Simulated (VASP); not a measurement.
Runs of VASP 6.6.1 on YCl3. The cell holds a slab with vacuum, 8 atoms: a = 6.864 Å, b = 6.864 Å, c = 32.000 Å, α = 90.00°, β = 90.00°, γ = 120.00°. The cell was built by a generator and needn't be a form met in nature.

```csv
cell,k mesh,smearing,further INCAR settings,gap on the mesh (eV),largest force (eV/Å)
"P-31m, 163.22 Å³/atom",6 × 6 × 1,gaussian 0.02 eV,ALGO = Fast; EDIFF = 1e-06; NBANDS = 42,5.04,0.01
"P-31m, 163.22 Å³/atom",3 × 3 × 1,gaussian 0.1 eV,ALGO = Fast; EDIFF = 1e-06; NBANDS = 42,5.08,0.01
"P-31m, 173.72 Å³/atom",3 × 3 × 1,gaussian 0.1 eV,ALGO = Fast; EDIFF = 1e-07; NBANDS = 42,(a),1.31
"P-31m, 163.0 Å³/atom",6 × 6 × 1,gaussian 0.02 eV,ALGO = Fast; EDIFF = 1e-07; NBANDS = 42,(b),0.01
```

Alike in all rows: task single point; level PBE+D3(BJ); potentials or basis VASP PAW PBE potentials, release 64 (Y_sv, Cl); no spin polarisation; cutoff (eV) 520.

**Question.** Fill in the values left out.

**Answer.** (a) 4.45; (b) 5.02.

A k mesh can miss the band edges, and the runs leave out spin-orbit coupling on Y.

Time and hardware: 4 timed runs behind this (PBE+D3(BJ) single point; inputs of 8 atoms) took 6.7 to 15 min of wall time each, on one MPI rank of Intel Xeon 6975P-C (Granite Rapids). Launch command: `mpirun -np 1 vasp_std > vasp.out`. The hosts were shared with other jobs.
